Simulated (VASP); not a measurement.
A 71-atom supercell of ZnO (wurtzite) holds O vacancy in charge state +2. It is relaxed twice, with the total moment held at 0 and at 2 μB. The numbers are results of PBE GGA, VASP's PBE PAW potentials (set 64) (plane waves; VASP), not measurements. Numerical set-up: PREC = Normal, LREAL = Auto, ISYM = 0, NELECT = 640.0, EDIFF = 1E-5, 400 eV cut-off, 1×1×1 Γ-centred mesh, Gaussian smearing of 0.050 eV, potentials Zn O.

The cell is charged, with a uniform compensating background. The supercell is sampled at Γ alone, which is coarse: total energies, pressure and levels can be off, energies of defects by several tenths of an eV.

Which spin state lies lower, and by how much?

The state with 0 μB lies lower, by 0.52 eV.

The cell is a supercell with a defect, built from ZnO (wurtzite).
